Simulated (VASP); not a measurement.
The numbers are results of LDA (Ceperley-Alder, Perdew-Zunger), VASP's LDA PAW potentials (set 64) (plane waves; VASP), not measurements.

VASP input:

KPOINTS:
```
Automatic mesh
0
Gamma
7 7 7
0 0 0
```

### POSCAR
```
TlCl
1.0
  3.8400000000   0.0000000000   0.0000000000
  0.0000000000   3.8400000000   0.0000000000
  0.0000000000   0.0000000000   3.8400000000
Tl Cl
1 1
Cart
  0.0000000000   0.0000000000   0.0000000000
  1.9200000000   1.9200000000   1.9200000000
```

INCAR:
```
# general
SYSTEM =TlCl
PREC   =Accurate
ENCUT  =300   # plane-wave cut-off (eV)
LREAL  =F   # projection in real space or not
LASPH  =T   # aspherical one-centre terms

# electronic loop
EDIFF  =1E-6   # SCF stop (eV)
NELM   =100
ALGO   =Normal   # blocked Davidson
LMAXMIX=4   # l cut-off of mixed one-centre charges

# smearing
ISMEAR =-1   # Fermi-Dirac
SIGMA  =0.01   # width (eV)

# ions
ISIF   =2   # forces and stress, cell fixed

# output
LWAVE  =F
LCHARG =F
```

POTCAR, in this order: Tl_d Cl (LDA.64 set). Program: vasp_std.

What VASP printed:

**OUTCAR**
```
 ion  position               nearest neighbor table
   1  0.000  0.000  0.000-   2 3.33   2 3.33   2 3.33   2 3.33   2 3.33   2 3.33   2 3.33   2 3.33
  LATTYP: Found a simple cubic cell.
 ALAT       =     3.8400000000
 Subroutine PRICEL returns:
 Original cell was already a primitive cell.
 Subroutine GETGRP returns: Found 48 space group operations
The static configuration has the point symmetry O_h .
The dynamic configuration has the point symmetry O_h .
 Subroutine INISYM returns: Found 48 space group operations
 Subroutine IBZKPT returns following result:
 Found     20 irreducible k-points:

 Following reciprocal coordinates:
            Coordinates               Weight
  0.000000  0.000000  0.000000      1.000000
  0.142857  0.000000  0.000000      6.000000
  0.285714  0.000000  0.000000      6.000000
  0.428571  0.000000  0.000000      6.000000
  0.142857  0.142857  0.000000     12.000000
  0.285714  0.142857  0.000000     24.000000
  0.428571  0.142857  0.000000     24.000000
  0.285714  0.285714  0.000000     12.000000
  0.428571  0.285714  0.000000     24.000000
  0.428571  0.428571  0.000000     12.000000
...
```

File OSZICAR:
```
       N       E                     dE             d eps       ncg     rms          rms(c)
DAV:   1     0.632887888033E+02    0.63289E+02   -0.75382E+03   608   0.798E+02
DAV:   2    -0.508034587060E+01   -0.68369E+02   -0.67365E+02   710   0.192E+02
DAV:   3    -0.729734117945E+01   -0.22170E+01   -0.22136E+01   614   0.333E+01
DAV:   4    -0.731122283366E+01   -0.13882E-01   -0.13881E-01   698   0.312E+00
DAV:   5    -0.731139860516E+01   -0.17577E-03   -0.17577E-03   650   0.321E-01    0.322E+00
DAV:   6    -0.697417983991E+01    0.33722E+00   -0.69892E-01   638   0.495E+00    0.215E+00
DAV:   7    -0.694587467694E+01    0.28305E-01   -0.10887E-01   596   0.174E+00    0.124E+00
DAV:   8    -0.693996840143E+01    0.59063E-02   -0.17991E-02   626   0.993E-01    0.187E-01
DAV:   9    -0.693964990455E+01    0.31850E-03   -0.18087E-03   632   0.245E-01    0.815E-02
DAV:  10    -0.693969103436E+01   -0.41130E-04   -0.16910E-04   608   0.719E-02    0.274E-02
DAV:  11    -0.693968989234E+01    0.11420E-05   -0.79913E-06   654   0.208E-02    0.132E-02
DAV:  12    -0.693968995013E+01   -0.57792E-07   -0.78932E-07   328   0.764E-03
   1 F= -.69396900E+01 E0= -.69396900E+01  d E =-.117404E-11
```

**OUTCAR**
```
------------------------ aborting loop because EDIFF is reached ----------------------------------------
  FORCE on cell =-STRESS in cart. coord.  units (eV):
  Direction    XX          YY          ZZ          XY          YZ          ZX
  --------------------------------------------------------------------------------------
  Total       -1.3038573     -1.3038573     -1.3038573      0.0000000      0.0000000      0.0000000
  in kB      -36.8932556    -36.8932556    -36.8932556      0.0000000      0.0000000      0.0000000
  external PRESSURE =     -36.8932556 kB  Pullay stress =       0.0000000 kB
  volume of cell :       56.62
      direct lattice vectors                 reciprocal lattice vectors
     3.840000000  0.000000000  0.000000000     0.260416667  0.000000000  0.000000000
     0.000000000  3.840000000  0.000000000     0.000000000  0.260416667  0.000000000
     0.000000000  0.000000000  3.840000000     0.000000000  0.000000000  0.260416667
  FREE ENERGIE OF THE ION-ELECTRON SYSTEM (eV)
  ---------------------------------------------------
  free  energy   TOTEN  =        -6.9396899501 eV

  energy  without entropy=       -6.9396899501  energy(sigma->0) =       -6.93968995
```
(Selected blocks of OUTCAR.)

At this cut-off the stress carries a Pulay error, which pulls relaxed volumes low.

The structure is a typed TlCl crystal (Pm-3m). The cell was not relaxed at this level.
